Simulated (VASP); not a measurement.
# MgCdS2 (alpha-NaFeO2 type (invented)) (R-3m) in VASP: relaxation of the atoms with PBEsol

Aim: the relaxation of the atoms of MgCdS2 (alpha-NaFeO2 type (invented)) with PBEsol.

All numbers are computed with VASP 6.6.1; they aren't measurements. Logs are shortened: lines on timing, memory, paths and dates and some standing lists are left out, and cuts for length are marked.

**1. The cell of the first run**

It takes space group R-3m (No. 166, trigonal). The conventional cell has a = 3.769 Å, b = 3.769 Å, c = 18.424 Å, α = 90.00°, β = 90.00°, γ = 120.00°. Mg (site symmetry -3m) has 6 S at 2.63 Å within 3.5 Å. Cd (site symmetry -3m) has 6 S at 2.70 Å within 3.6 Å. Within 3.5 Å of S (site symmetry 3m) lie 3 Mg at 2.63 Å and 3 Cd at 2.70 Å.

**2. Relaxation of the atoms, PBEsol (strain hydro of +0.005)**

Contents of INCAR:

```
SYSTEM = MgCdS2
PREC = Accurate
ENCUT = 520
EDIFF = 1E-6
ISMEAR = 0
SIGMA = 0.01
LREAL = .FALSE.
LASPH = .TRUE.
NELM = 60
ALGO = Normal
ISIF = 2
LWAVE = .FALSE.
LCHARG = .FALSE.
GGA = PS
IBRION = 2
NSW = 50
EDIFFG = -0.002
```

Contents of KPOINTS:

```
Automatic mesh
0
G
  9 9 9
  0 0 0
```

Contents of POSCAR:

```
MgCdS2
1.0
    1.8843363293      1.0879220870      6.1411982634
   -1.8843363293      1.0879220870      6.1411982634
    0.0000000000     -2.1758441739      6.1411982634
Mg Cd S
1 1 2
Direct
    1.0000000000      0.0000000000      0.0000000000
    0.5000000000      0.5000000000      0.5000000000
    0.2535589760      0.2535589760      0.2535589760
    0.7464410240      0.7464410240      0.7464410240
```

Potentials or basis: VASP PAW PBE potentials, release 64 (Mg, Cd, S).

Run with:

```
> cat potpaw_PBE.64/Mg/POTCAR potpaw_PBE.64/Cd/POTCAR potpaw_PBE.64/S/POTCAR > POTCAR
> mpirun -np 1 vasp_std > vasp.out
```

OUTCAR:

```text
SYSTEM = MgCdS2
   PREC = Accurate
   ENCUT = 520
   EDIFF = 1E-6
   ISMEAR = 0
   LREAL = .FALSE.
   LASPH = .TRUE.
   NELM = 60
   ISIF = 2
   GGA = PS
   IBRION = 2
   NSW = 50
   EDIFFG = -0.002

 ion  position               nearest neighbor table
   1  0.000  0.000  0.000-   4 2.63   3 2.63   4 2.63   4 2.63   3 2.63   3 2.63
   2  0.500  0.500  0.500-   3 2.70   4 2.70   3 2.70   3 2.70   4 2.70   4 2.70
   3  0.254  0.254  0.254-   1 2.63   1 2.63   1 2.63   2 2.70   2 2.70   2 2.70
   4  0.746  0.746  0.746-   1 2.63   1 2.63   1 2.63   2 2.70   2 2.70   2 2.70

  LATTYP: Found a trigonal (rhomboedric) cell.
 ALAT       =     6.5152600853
 COS(alpha) =     0.8327048603

  Lattice vectors:

 A1 = (   1.8843363293,   1.0879220870,   6.1411982634)
 A2 = (  -1.8843363293,   1.0879220870,   6.1411982634)
 A3 = (   0.0000000000,  -2.1758441739,   6.1411982634)

Analysis of symmetry for initial positions (statically):
=====================================================================
 Subroutine PRICEL returns:
 Original cell was already a primitive cell.

 Routine SETGRP: Setting up the symmetry group for a
 trigonal (rhombohedral) supercell.

 Subroutine GETGRP returns: Found 12 space group operations
 (whereof 12 operations were pure point group operations)
 out of a pool of 12 trial point group operations.

The static configuration has the point symmetry D_3d.

Analysis of symmetry for dynamics (positions and initial velocities):
=====================================================================
 Subroutine PRICEL returns:
 Original cell was already a primitive cell.

 Routine SETGRP: Setting up the symmetry group for a
 trigonal (rhombohedral) supercell.

 Subroutine GETGRP returns: Found 12 space group operations
 (whereof 12 operations were pure point group operations)
 out of a pool of 12 trial point group operations.

The dynamic configuration has the point symmetry D_3d.

 Subroutine INISYM returns: Found 12 space group operations
 (whereof 12 operations are pure point group operations),
 and found     1 'primitive' translations

----------------------------------------------------------------------------------------

                                     Primitive cell

  volume of cell :      75.5371

  direct lattice vectors                    reciprocal lattice vectors
     1.884336329  1.087922087  6.141198263     0.265345412  0.153197245  0.054278224
    -1.884336329  1.087922087  6.141198263    -0.265345412  0.153197245  0.054278224
     0.000000000 -2.175844174  6.141198263     0.000000000 -0.306394490  0.054278224

  length of vectors
     6.515260085  6.515260085  6.515260085     0.311165084  0.311165084  0.311165084

  position of ions in fractional coordinates (direct lattice)
     0.000000000  0.000000000  0.000000000
     0.500000000  0.500000000  0.500000000
     0.253558976  0.253558976  0.253558976
     0.746441024  0.746441024  0.746441024

  ion indices of the primitive-cell ions
   primitive index   ion index
                 1           1
                 2           2
                 3           3
                 4           4

----------------------------------------------------------------------------------------

 KPOINTS: Automatic mesh

Automatic generation of k-mesh.
 Grid dimensions read from file:
 generate k-points for:    9    9    9

 Generating k-lattice:

  Cartesian coordinates                     Fractional coordinates (reciprocal lattice)
     0.029482824  0.017021916  0.006030914     0.111111111 -0.000000000  0.000000000
    -0.029482824  0.017021916  0.006030914    -0.000000000  0.111111111  0.000000000
     0.000000000 -0.034043832  0.006030914    -0.000000000 -0.000000000  0.111111111

  Length of vectors
     0.034573898  0.034573898  0.034573898

  Shift w.r.t. Gamma in fractional coordinates (k-lattice)
     0.000000000  0.000000000  0.000000000

 Subroutine IBZKPT returns following result:
 ===========================================

 Found     85 irreducible k-points:

 Following reciprocal coordinates:
            Coordinates               Weight
  0.000000  0.000000  0.000000      1.000000
  0.111111  0.000000 -0.000000      6.000000
  0.222222 -0.000000 -0.000000      6.000000
  0.333333  0.000000 -0.000000      6.000000
  0.444444 -0.000000 -0.000000      6.000000
  0.111111  0.111111  0.000000      6.000000
[... 16 lines left out ...]
 -0.333333  0.333333  0.000000      6.000000
  0.444444  0.444444  0.000000      6.000000
 [... further k-points ...]
   k-points           NKPTS =     85   k-points in BZ     NKDIM =     85   number of bands    NBANDS=     17
   number of dos      NEDOS =    301   number of ions     NIONS =      4
   total plane-waves  NPLWV = 110592
   dimension x,y,z NGX =    48 NGY =   48 NGZ =   48
   dimension x,y,z NGXF=    96 NGYF=   96 NGZF=   96
   ions per type =               1   1   2
   NGX,Y,Z   is equivalent  to a cutoff of  12.25, 12.25, 12.25 a.u.
   NGXF,Y,Z  is equivalent  to a cutoff of  24.50, 24.50, 24.50 a.u.
 SYSTEM =  MgCdS2
   PREC   = accura    normal or accurate (medium, high low for compatibility)
   ISTART =      0    job   : 0-new  1-cont  2-samecut
   ICHARG =      2    charge: 1-file 2-atom 10-const
   ISPIN  =      1    spin polarized calculation?
   LNONCOLLINEAR =      F non collinear calculations
   LSORBIT =      F    spin-orbit coupling
   LASPH  =      T    aspherical Exc in radial PAW
   ENCUT  =  520.0 eV  38.22 Ry    6.18 a.u.  12.11 12.11 12.11*2*pi/ulx,y,z
   NELM   =     60;   NELMIN=  2; NELMDL= -5     # of ELM steps
   EDIFF  = 0.1E-05   stopping-criterion for ELM
   LREAL  =      F    real-space projection
   EDIFFG = -.2E-02   stopping-criterion for IOM
   NSW    =     50    number of steps for IOM
   IBRION =      2    ionic relax: 0-MD 1-quasi-New 2-CG
   NFREE  =      1    steps in history (QN), initial steepest desc. (CG)
   ISIF   =      2    stress and relaxation
   ISYM   =      2    0-nonsym 1-usesym 2-fastsym
   POTIM  = 0.5000    time-step for ionic-motion
   TEBEG  =    0.0;   TEEND  =   0.0 temperature during run
   PSTRESS=    0.0 pullay stress
   NELECT =      26.0000    total number of electrons
   NUPDOWN=      -1.0000    fix difference up-down
   EMIN   =  10.00;   EMAX   =-10.00  energy-range for DOS
   EFERMI =   0.00;   METHOD = LEGACY
   ISMEAR =     0;   SIGMA  =   0.01  broadening in eV -4-tet -1-fermi 0-gaus
   EFERMI_NEDOS =   21; number of points for ismear=-14 and -15
   IALGO  =     38    algorithm
   IMIX   =      4    mixing-type and parameters
     AMIX     =   0.40;   BMIX     =  1.00
     AMIX_MAG =   1.60;   BMIX_MAG =  1.00
  volume/ion in A,a.u.               =      18.88       127.44
  Fermi-wavevector in a.u.,A,eV,Ry     =   1.147306  2.168093 17.909484  1.316310
  Thomas-Fermi vector in A             =   2.283986
   LORBIT       =      0    0 simple, 1 ext, 2 COOP (PROOUT), +10 PAW based schemes
   GGA     = PS    functional components
   LHFCALC =     F    Hartree Fock is set to
   AEXX    =    0.0000 exact exchange contribution
   IVDW    =     0    specifies the selected vdW correction
   LEPSILON=     F    determine dielectric tensor
   LRPA    =     F    only Hartree local field effects (RPA)
 conjugate gradient relaxation of ions
 non-spin polarized calculation
 Gauss-broadening in eV      SIGMA  =   0.01
  energy-cutoff  :      520.00
  volume of cell :       75.54
 maximum number of plane-waves:      2046
   NGX = 25   NGY = 25   NGZ = 25

--------------------------------------- Ionic step        1  -------------------------------------------

 number of electron      25.9999996 magnetization

 Free energy of the ion-electron system (eV)
  ---------------------------------------------------
  ext. energy  EPLUGINS =         0.00000000
  ---------------------------------------------------
  free energy    TOTEN  =       -15.64151976 eV

  energy without entropy =      -15.64151976  energy(sigma->0) =      -15.64151976

------------------------ aborting loop because EDIFF is reached ----------------------------------------

  FORCE on cell =-STRESS in cart. coord.  units (eV):
  Direction    XX          YY          ZZ          XY          YZ          ZX
  --------------------------------------------------------------------------------------
  -------------------------------------------------------------------------------------
  Total       -0.4683789     -0.4683789     -0.4573854      0.0000000     -0.0000000      0.0000000
  in kB       -9.9345294     -9.9345294     -9.7013537      0.0000000     -0.0000000      0.0000000
  external PRESSURE =      -9.8568042 kB  Pullay stress =       0.0000000 kB

 VOLUME and BASIS-vectors are now :
 -----------------------------------------------------------------------------
  energy-cutoff  :      520.00
  volume of cell :       75.54
      direct lattice vectors                 reciprocal lattice vectors
     1.884336329  1.087922087  6.141198263     0.265345412  0.153197245  0.054278224
    -1.884336329  1.087922087  6.141198263    -0.265345412  0.153197245  0.054278224
     0.000000000 -2.175844174  6.141198263     0.000000000 -0.306394490  0.054278224
[... 39 lines left out ...]
 POSITION                                       TOTAL-FORCE (eV/Angst)
 -----------------------------------------------------------------------------------
      0.00000      0.00000     18.42359        -0.000000      0.000000      0.000000
      0.00000      0.00000      9.21180         0.000000     -0.000000     -0.000000
      0.00000      0.00000      4.67312         0.000000      0.000000      0.019409
      0.00000      0.00000     13.75048         0.000000     -0.000000     -0.019409
 -----------------------------------------------------------------------------------
    total drift:                                0.000000      0.000000      0.000000

  FREE ENERGIE OF THE ION-ELECTRON SYSTEM (eV)
  ---------------------------------------------------
  free  energy   TOTEN  =       -15.6416085064 eV

  energy  without entropy=      -15.6416085064  energy(sigma->0) =      -15.64160851

--------------------------------------- Ionic step        3  -------------------------------------------

 number of electron      25.9999996 magnetization

 Free energy of the ion-electron system (eV)
  ---------------------------------------------------
  ext. energy  EPLUGINS =         0.00000000
  ---------------------------------------------------
  free energy    TOTEN  =       -15.64165098 eV

  energy without entropy =      -15.64165098  energy(sigma->0) =      -15.64165098

 E-fermi :   3.3082     XC(G=0): -10.2855

 val. band max:        3.2635872898   @ k =   0.4444   0.4444   0.4444
 cond. band min:       4.7245032313   @ k =  -0.4444  -0.4444   0.1111
 fundamental gap:      1.4609159415
 Fermi energy:         3.3081592543

 k-point     1 :       0.0000    0.0000    0.0000
  band No.  band energies     occupation
      1      -9.5047      2.00000
      2      -8.2250      2.00000
      3      -4.3595      2.00000
      4      -4.3541      2.00000
      5      -4.3541      2.00000
      6      -4.0683      2.00000
[... 9 lines left out ...]
     16       9.5724      0.00000
     17       9.5724      0.00000
[... 441 lines left out ...]
 k-point    24 :       0.4444    0.4444    0.0000
  band No.  band energies     occupation
      1      -8.2954      2.00000
      2      -8.2362      2.00000
      3      -4.3546      2.00000
      4      -4.2880      2.00000
      5      -4.1123      2.00000
      6      -3.9187      2.00000
[... 9 lines left out ...]
     16       8.4507      0.00000
     17       9.6451      0.00000

 [... further k-points ...]

------------------------ aborting loop because EDIFF is reached ----------------------------------------

  FORCE on cell =-STRESS in cart. coord.  units (eV):
  Direction    XX          YY          ZZ          XY          YZ          ZX
  --------------------------------------------------------------------------------------
  -------------------------------------------------------------------------------------
  Total       -0.4793236     -0.4793236     -0.4666979      0.0000000     -0.0000000      0.0000000
  in kB      -10.1666715    -10.1666715     -9.8988747      0.0000000     -0.0000000      0.0000000
  external PRESSURE =     -10.0774059 kB  Pullay stress =       0.0000000 kB

 VOLUME and BASIS-vectors are now :
 -----------------------------------------------------------------------------
  energy-cutoff  :      520.00
  volume of cell :       75.54
      direct lattice vectors                 reciprocal lattice vectors
     1.884336329  1.087922087  6.141198263     0.265345412  0.153197245  0.054278224
    -1.884336329  1.087922087  6.141198263    -0.265345412  0.153197245  0.054278224
     0.000000000 -2.175844174  6.141198263     0.000000000 -0.306394490  0.054278224

 POSITION                                       TOTAL-FORCE (eV/Angst)
 -----------------------------------------------------------------------------------
      0.00000      0.00000      0.00000         0.000000      0.000000     -0.000000
      0.00000      0.00000      9.21180        -0.000000      0.000000     -0.000000
      0.00000      0.00000      4.67528         0.000000     -0.000000     -0.000395
      0.00000      0.00000     13.74831         0.000000      0.000000      0.000395
 -----------------------------------------------------------------------------------
    total drift:                                0.000000      0.000000     -0.000000

  FREE ENERGIE OF THE ION-ELECTRON SYSTEM (eV)
  ---------------------------------------------------
  free  energy   TOTEN  =       -15.6416509769 eV

  energy  without entropy=      -15.6416509769  energy(sigma->0) =      -15.64165098

 reached required accuracy - stopping structural energy minimisation
```

Wall time 3.3 min (1 thread of Intel Xeon Platinum 8559C (Emerald Rapids), shared host); peak memory 0.4 GiB.

What came out:

* Free energy: -15.6417 eV
* Energy gained by relaxing: 0.0 meV/atom
* Ionic steps: 3
* Pressure after relaxing: -1.0 GPa
* Band gap on the k mesh: 1.46 eV (least direct gap 1.67 eV)

The path:
```tsv
step	energy change (eV)	largest force (eV/Å)	pressure (GPa)
1	0.0000	0.0342	-0.99
2	-0.0001	0.0194	-1.00
3	-0.0001	0.0004	-1.01
```

Final structure:
```
Mg Cd S
1.0
     1.88434    1.08792    6.14120
    -1.88434    1.08792    6.14120
     0.00000   -2.17584    6.14120
Mg Cd S
1 1 2
Cartesian
  0.0000 0.0000 0.0000
  0.0000 0.0000 9.2118
  0.0000 0.0000 4.6753
  0.0000 0.0000 13.7483
```

Caveat: the cell differs from its parent crystal (strain hydro of +0.005); the PAW data sets were made with another functional, which shifts forces and pressure a little. A k mesh can miss the band edges.
